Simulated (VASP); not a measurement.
# CeSb (Fm-3m) in VASP: single point with r2SCAN

Aim: the single point of CeSb with r2SCAN.

All numbers are computed with VASP 6.6.1; they aren't measurements. Logs are shortened: lines on timing, memory, paths and dates and some standing lists are left out, and cuts for length are marked.

### 1 The cell of the first run

It takes space group Fm-3m (No. 225, cubic). The conventional cell has a = 5.957 Å, b = 5.957 Å, c = 5.957 Å, α = 90.00°, β = 90.00°, γ = 90.00°. Ce (site symmetry m-3m) has 6 Sb at 2.98 Å within 3.9 Å. Sb (site symmetry m-3m) has 6 Ce at 2.98 Å within 3.9 Å.

### 2 Single point, r2SCAN

Contents of POSCAR:

```
CeSb
1.0
    0.0000000000      2.9785090000      2.9785090000
    2.9785090000      0.0000000000      2.9785090000
    2.9785090000      2.9785090000      0.0000000000
Ce Sb
1 1
Direct
    0.0000000000      0.0000000000      0.0000000000
    0.5000000000      0.5000000000      0.5000000000
```

Contents of INCAR.step1:

```
SYSTEM = CeSb
PREC     = Accurate       ! precision mode
ENCUT    = 800            ! plane-wave cutoff, eV
ISMEAR   = -1             ! smearing method
SIGMA    = 0.0436         ! smearing width, eV
LREAL    = .FALSE.        ! projectors in reciprocal space
LASPH    = .TRUE.         ! aspherical terms in the spheres
NELM     = 200            ! most SCF steps
NBANDS   = 16             ! bands
GGA      = PE             ! functional
ALGO     = Normal         ! electronic algorithm
EDIFF    = 1E-5           ! SCF threshold, eV
LWAVE    = .TRUE.         ! write WAVECAR
LCHARG   = .FALSE.        ! write CHGCAR
GGA_COMPAT= .FALSE.      
LMAXMIX  = 6              ! l up to which the mixer works
```

Contents of INCAR.step2:

```
SYSTEM = CeSb
PREC     = Accurate       ! precision mode
ENCUT    = 800            ! plane-wave cutoff, eV
EDIFF    = 1E-6           ! SCF threshold, eV
ISMEAR   = -1             ! smearing method
SIGMA    = 0.0436         ! smearing width, eV
LREAL    = .FALSE.        ! projectors in reciprocal space
LASPH    = .TRUE.         ! aspherical terms in the spheres
NELM     = 200            ! most SCF steps
ALGO     = Normal         ! electronic algorithm
ISIF     = 2              ! what is computed and relaxed
LWAVE    = .FALSE.        ! write WAVECAR
LCHARG   = .TRUE.         ! write CHGCAR
METAGGA  = R2SCAN         ! meta-GGA
LMIXTAU  = .TRUE.       
LELF     = .TRUE.         ! ELF
LVHAR    = .TRUE.       
NBANDS   = 16             ! bands
ISTART   = 1            
GGA_COMPAT= .FALSE.      
LMAXMIX  = 6              ! l up to which the mixer works
```

Contents of KPOINTS:

```
Automatic mesh
0
G
  7 7 7
  0 0 0
```

Potentials or basis: VASP PAW PBE potentials, release 64 (Ce, Sb).

Command:

```console
> cat potpaw_PBE.64/Ce/POTCAR potpaw_PBE.64/Sb/POTCAR > POTCAR
> cp INCAR.step1 INCAR
> mpirun -np 1 vasp_std > vasp.out
> cp INCAR.step2 INCAR
> mpirun -np 1 vasp_std > vasp.out
```

OUTCAR:

```text
SYSTEM = CeSb
   PREC = Accurate
   ENCUT = 800
   EDIFF = 1E-6
   ISMEAR = -1
   LREAL = .FALSE.
   LASPH = .TRUE.
   NELM = 200
   ISIF = 2
   METAGGA = R2SCAN
   ISTART = 1

 ion  position               nearest neighbor table
   1  0.000  0.000  0.000-   2 2.98   2 2.98   2 2.98   2 2.98   2 2.98   2 2.98
   2  0.500  0.500  0.500-   1 2.98   1 2.98   1 2.98   1 2.98   1 2.98   1 2.98

  LATTYP: Found a face centered cubic cell.
 ALAT       =     5.9570180000

  Lattice vectors:

 A1 = (   0.0000000000,   2.9785090000,   2.9785090000)
 A2 = (   2.9785090000,   0.0000000000,   2.9785090000)
 A3 = (   2.9785090000,   2.9785090000,   0.0000000000)

Analysis of symmetry for initial positions (statically):
=====================================================================
 Subroutine PRICEL returns:
 Original cell was already a primitive cell.

 Routine SETGRP: Setting up the symmetry group for a
 face centered cubic supercell.

 Subroutine GETGRP returns: Found 48 space group operations
 (whereof 48 operations were pure point group operations)
 out of a pool of 48 trial point group operations.

The static configuration has the point symmetry O_h .

Analysis of symmetry for dynamics (positions and initial velocities):
=====================================================================
 Subroutine PRICEL returns:
 Original cell was already a primitive cell.

 Routine SETGRP: Setting up the symmetry group for a
 face centered cubic supercell.

 Subroutine GETGRP returns: Found 48 space group operations
 (whereof 48 operations were pure point group operations)
 out of a pool of 48 trial point group operations.

The dynamic configuration has the point symmetry O_h .

 Subroutine INISYM returns: Found 48 space group operations
 (whereof 48 operations are pure point group operations),
 and found     1 'primitive' translations

----------------------------------------------------------------------------------------

                                     Primitive cell

  volume of cell :      52.8478

  direct lattice vectors                    reciprocal lattice vectors
     0.000000000  2.978509000  2.978509000    -0.167869226  0.167869226  0.167869226
     2.978509000  0.000000000  2.978509000     0.167869226 -0.167869226  0.167869226
     2.978509000  2.978509000  0.000000000     0.167869226  0.167869226 -0.167869226

  length of vectors
     4.212247823  4.212247823  4.212247823     0.290758028  0.290758028  0.290758028

  position of ions in fractional coordinates (direct lattice)
     0.000000000  0.000000000  0.000000000
     0.500000000  0.500000000  0.500000000

  ion indices of the primitive-cell ions
   primitive index   ion index
                 1           1
                 2           2

----------------------------------------------------------------------------------------

 KPOINTS: Automatic mesh

Automatic generation of k-mesh.
 Grid dimensions read from file:
 generate k-points for:    7    7    7

 Generating k-lattice:

  Cartesian coordinates                     Fractional coordinates (reciprocal lattice)
    -0.023981318  0.023981318  0.023981318     0.142857143  0.000000000  0.000000000
     0.023981318 -0.023981318  0.023981318     0.000000000  0.142857143  0.000000000
     0.023981318  0.023981318 -0.023981318     0.000000000  0.000000000  0.142857143

  Length of vectors
     0.041536861  0.041536861  0.041536861

  Shift w.r.t. Gamma in fractional coordinates (k-lattice)
     0.000000000  0.000000000  0.000000000

 Subroutine IBZKPT returns following result:
 ===========================================

 Found     20 irreducible k-points:

 Following reciprocal coordinates:
            Coordinates               Weight
  0.000000  0.000000  0.000000      1.000000
  0.142857  0.000000  0.000000      8.000000
  0.285714  0.000000  0.000000      8.000000
  0.428571  0.000000  0.000000      8.000000
  0.142857  0.142857  0.000000      6.000000
  0.285714  0.142857  0.000000     24.000000
[... 12 lines left out ...]
 -0.428571  0.428571  0.142857     24.000000
 -0.285714  0.428571  0.142857     24.000000
   k-points           NKPTS =     20   k-points in BZ     NKDIM =     20   number of bands    NBANDS=     16
   number of dos      NEDOS =    301   number of ions     NIONS =      2
   total plane-waves  NPLWV =  64000
   dimension x,y,z NGX =    40 NGY =   40 NGZ =   40
   dimension x,y,z NGXF=    80 NGYF=   80 NGZF=   80
   ions per type =               1   1
   NGX,Y,Z   is equivalent  to a cutoff of  15.79, 15.79, 15.79 a.u.
   NGXF,Y,Z  is equivalent  to a cutoff of  31.57, 31.57, 31.57 a.u.
 SYSTEM =  CeSb
   PREC   = accura    normal or accurate (medium, high low for compatibility)
   ISTART =      1    job   : 0-new  1-cont  2-samecut
   ICHARG =      0    charge: 1-file 2-atom 10-const
   ISPIN  =      1    spin polarized calculation?
   LNONCOLLINEAR =      F non collinear calculations
   LSORBIT =      F    spin-orbit coupling
   LASPH  =      T    aspherical Exc in radial PAW
   ENCUT  =  800.0 eV  58.80 Ry    7.67 a.u.   9.71  9.71  9.71*2*pi/ulx,y,z
   NELM   =    200;   NELMIN=  2; NELMDL=  0     # of ELM steps
   EDIFF  = 0.1E-05   stopping-criterion for ELM
   LREAL  =      F    real-space projection
   EDIFFG = 0.1E-04   stopping-criterion for IOM
   NSW    =      0    number of steps for IOM
   IBRION =     -1    ionic relax: 0-MD 1-quasi-New 2-CG
   NFREE  =      0    steps in history (QN), initial steepest desc. (CG)
   ISIF   =      2    stress and relaxation
   ISYM   =      2    0-nonsym 1-usesym 2-fastsym
   POTIM  = 0.5000    time-step for ionic-motion
   TEBEG  =    0.0;   TEEND  =   0.0 temperature during run
   PSTRESS=    0.0 pullay stress
   NELECT =      17.0000    total number of electrons
   NUPDOWN=      -1.0000    fix difference up-down
   EMIN   =  10.00;   EMAX   =-10.00  energy-range for DOS
   EFERMI =   0.00;   METHOD = LEGACY
   ISMEAR =    -1;   SIGMA  =   0.04  broadening in eV -4-tet -1-fermi 0-gaus
   EFERMI_NEDOS =   21; number of points for ismear=-14 and -15
   IALGO  =     38    algorithm
   IMIX   =      4    mixing-type and parameters
     AMIX     =   0.40;   BMIX     =  1.00
     AMIX_MAG =   1.60;   BMIX_MAG =  1.00
  volume/ion in A,a.u.               =      26.42       178.32
  Fermi-wavevector in a.u.,A,eV,Ry     =   1.121714  2.119733 17.119432  1.258243
  Thomas-Fermi vector in A             =   2.258370
   LORBIT       =      0    0 simple, 1 ext, 2 COOP (PROOUT), +10 PAW based schemes
   METAGGA = R2SCAN    functional components
   LHFCALC =     F    Hartree Fock is set to
   AEXX    =    0.0000 exact exchange contribution
   IVDW    =     0    specifies the selected vdW correction
   LEPSILON=     F    determine dielectric tensor
   LRPA    =     F    only Hartree local field effects (RPA)
 non-spin polarized calculation
  energy-cutoff  :      800.00
  volume of cell :       52.85
 maximum number of plane-waves:      2738
   NGX = 19   NGY = 19   NGZ = 19

 number of electron      17.0000000 magnetization

 Free energy of the ion-electron system (eV)
  ---------------------------------------------------
  ext. energy  EPLUGINS =         0.00000000
  ---------------------------------------------------
  free energy    TOTEN  =       -58.46012641 eV

  energy without entropy =      -58.43228312  energy(sigma->0) =      -58.44620476

 E-fermi :   8.8852     XC(G=0): -11.2998

 val. band max:        8.8625732280   @ k =  -0.1429   0.1429   0.0000
 cond. band min:       8.8857380448   @ k =   0.1429   0.0000   0.0000
 fundamental gap:      0.0231648168
 Fermi energy:         8.8851981040

 k-point     1 :       0.0000    0.0000    0.0000
  band No.  band energies     occupation
      1     -27.1101      2.00000
      2      -9.3157      2.00000
      3      -9.3156      2.00000
      4      -9.3156      2.00000
      5      -1.7113      2.00000
      6       7.9978      2.00000
[... 8 lines left out ...]
     15       9.6478      0.00000
     16      10.5524      0.00000

 k-point     2 :       0.1429    0.0000    0.0000
  band No.  band energies     occupation
      1     -27.1004      2.00000
      2      -9.4680      2.00000
      3      -9.3173      2.00000
      4      -9.3173      2.00000
      5      -1.3409      2.00000
      6       7.2659      2.00000
[... 8 lines left out ...]
     15       9.6210      0.00000
     16      10.2793      0.00000

 k-point     3 :       0.2857    0.0000    0.0000
  band No.  band energies     occupation
      1     -27.0786      2.00000
      2      -9.7807      2.00000
      3      -9.3209      2.00000
      4      -9.3209      2.00000
      5      -0.4369      2.00000
      6       5.6957      2.00000
[... 8 lines left out ...]
     15       9.4931      0.00000
     16      11.1545      0.00000

 k-point     4 :       0.4286    0.0000    0.0000
  band No.  band energies     occupation
      1     -27.0610      2.00000
      2     -10.0081      2.00000
      3      -9.3237      2.00000
      4      -9.3236      2.00000
      5       0.4694      2.00000
      6       4.4360      2.00000
[... 8 lines left out ...]
     15       9.4976      0.00000
     16      12.1689      0.00000
[... 248 lines left out ...]
 k-point    18 :      -0.4286    0.2857    0.1429
  band No.  band energies     occupation
      1     -27.0484      2.00000
      2      -9.8578      2.00000
      3      -9.5397      2.00000
      4      -9.4028      2.00000
      5      -0.0711      2.00000
      6       5.2416      2.00000
[... 8 lines left out ...]
     15       9.5244      0.00000
     16      11.3811      0.00000

 k-point    19 :      -0.4286    0.4286    0.1429
  band No.  band energies     occupation
      1     -27.0414      2.00000
      2      -9.7831      2.00000
      3      -9.5659      2.00000
      4      -9.5080      2.00000
      5      -0.5665      2.00000
      6       6.2606      2.00000
[... 8 lines left out ...]
     15       9.6634      0.00000
     16      10.8401      0.00000

 k-point    20 :      -0.2857    0.4286    0.1429
  band No.  band energies     occupation
      1     -27.0402      2.00000
      2      -9.7079      2.00000
      3      -9.6945      2.00000
      4      -9.4855      2.00000
      5      -0.3384      2.00000
      6       5.8674      2.00000
[... 8 lines left out ...]
     15       9.5545      0.00000
     16      11.4042      0.00000

------------------------ aborting loop because EDIFF is reached ----------------------------------------

  FORCE on cell =-STRESS in cart. coord.  units (eV):
  Direction    XX          YY          ZZ          XY          YZ          ZX
  --------------------------------------------------------------------------------------
  -------------------------------------------------------------------------------------
  Total        5.3986807      5.3986807      5.3986807     -0.0000000     -0.0000000      0.0000000
  in kB      163.6709030    163.6709030    163.6709030     -0.0000000     -0.0000000      0.0000000
  external PRESSURE =     163.6709030 kB  Pullay stress =       0.0000000 kB

 VOLUME and BASIS-vectors are now :
 -----------------------------------------------------------------------------
  energy-cutoff  :      800.00
  volume of cell :       52.85
      direct lattice vectors                 reciprocal lattice vectors
     0.000000000  2.978509000  2.978509000    -0.167869226  0.167869226  0.167869226
     2.978509000  0.000000000  2.978509000     0.167869226 -0.167869226  0.167869226
     2.978509000  2.978509000  0.000000000     0.167869226  0.167869226 -0.167869226

 POSITION                                       TOTAL-FORCE (eV/Angst)
 -----------------------------------------------------------------------------------
      0.00000      0.00000      0.00000         0.000000      0.000000      0.000000
      2.97851      2.97851      2.97851         0.000000     -0.000000      0.000000
 -----------------------------------------------------------------------------------
    total drift:                                0.000000     -0.000000     -0.000000

  FREE ENERGIE OF THE ION-ELECTRON SYSTEM (eV)
  ---------------------------------------------------
  free  energy   TOTEN  =       -58.4601264078 eV

  energy  without entropy=      -58.4322831191  energy(sigma->0) =      -58.44620476
```

Run time: 2.4 min. Hardware: 1 thread of Intel Xeon 8481C, shared host; peak memory 0.3 GiB.

What came out:

| Property | Result |
| --- | --- |
| Free energy | -58.4601 eV |
| Pressure | 16.4 GPa |
| Band gap on the k mesh | zero (an odd number of electrons rules out a gap without spin polarisation) |

Levels at points of the mesh, in eV from the Fermi level:
```csv
k point,band 4,band 5,band 6,band 7,band 8,band 9,band 10,band 11,band 12,band 13
"(0.00, 0.00, 0.00)",-18.20,-10.60,-0.89,-0.89,-0.89,0.10,0.60,0.60,0.60,0.76
```

Caveat: the cell stands under pressure; the PAW data sets were made with another functional, which shifts forces and pressure a little; spin-orbit coupling is left out, which moves the levels of the heavy elements; an odd number of electrons without spin polarisation forces a metal; a magnetic or distorted state may lie lower; semilocal functionals describe open f shells poorly, which spoils levels, moments and volumes. Spin polarisation is off, so any magnetic state and its effect on volume and gap are missing.

The gap in the log of VASP goes by the Fermi energy; the results here count the filled bands.